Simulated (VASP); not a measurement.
A convergence study with VASP on Cd (space group no. 194 when undisturbed): one setting is varied, all else stays as given below, so the limit is that of these other settings. One atom is moved off its site, so that forces are finite.

```
Cd
1.0
    1.48553    -2.57301     0.00000
    1.48553     2.57301     0.00000
    0.00000     0.00000     5.60314
Cd
2
Direct
  0.33333   0.66667   0.25892
  0.66667   0.33333   0.75000
```

Computed with PBE GGA, VASP's PBE PAW potentials (set 64) (plane waves; VASP 6.6.1). The tightest run used: 720 eV cut-off, 13×13×6 Γ-centred mesh, Gaussian smearing of 0.10 eV, potentials Cd.

Task: The settings run are ENCUT = 105; ENCUT = 120; ENCUT = 135; ENCUT = 150; ENCUT = 165; ENCUT = 180; ENCUT = 210; ENCUT = 240; ENCUT = 270; ENCUT = 330; ENCUT = 360; ENCUT = 405; ENCUT = 450; ENCUT = 525; ENCUT = 600; ENCUT = 720. From which on does the stress (every component) stay within 0.5 GPa of the tightest run?

Result: From ENCUT = 450 on: it is off by 0.29 there and by no more than 0.5 in any finer run, while ENCUT = 405 is off by 0.86.
| setting | E (eV/atom) | pressure (GPa) | largest force (eV/Å) | plane waves | difference judged (GPa) |
|---|---|---|---|---|---|
| ENCUT = 105 | 57.3421 | -1767.32 | 1.919 | 118 | 1780.14 |
| ENCUT = 120 | 30.9707 | -1322.44 | 0.734 | 137 | 1335.55 |
| ENCUT = 135 | 15.2847 | -915.01 | 0.253 | 160 | 918.85 |
| ENCUT = 150 | 7.6424 | -602.93 | 0.178 | 189 | 606.84 |
| ENCUT = 165 | 3.3690 | -380.49 | 0.281 | 216 | 386.54 |
| ENCUT = 180 | 1.1446 | -232.78 | 0.024 | 247 | 237.22 |
| ENCUT = 210 | -0.4083 | -75.04 | 0.165 | 313 | 79.20 |
| ENCUT = 240 | -0.6934 | -16.96 | 0.116 | 374 | 20.66 |
| ENCUT = 270 | -0.7310 | 0.41 | 0.105 | 440 | 3.38 |
| ENCUT = 330 | -0.7344 | 3.24 | 0.106 | 609 | 0.44 |
| ENCUT = 360 | -0.7326 | 2.67 | 0.106 | 678 | 1.01 |
| ENCUT = 405 | -0.7329 | 2.82 | 0.106 | 809 | 0.86 |
| ENCUT = 450 | -0.7334 | 3.40 | 0.105 | 941 | 0.29 |
| ENCUT = 525 | -0.7338 | 3.69 | 0.106 | 1191 | 0.01 |
| ENCUT = 600 | -0.7335 | 3.58 | 0.106 | 1446 | 0.10 |
| ENCUT = 720 | -0.7335 | 3.68 | 0.106 | 1908 | 0.00 |

Left out are rungs that failed or repeat a setting and relaxations that didn't move; long series are thinned to 24 rows.

The structure is a typed Cd crystal (space group no. 194). The cell was not relaxed at this level, it is distorted from the ideal structure.
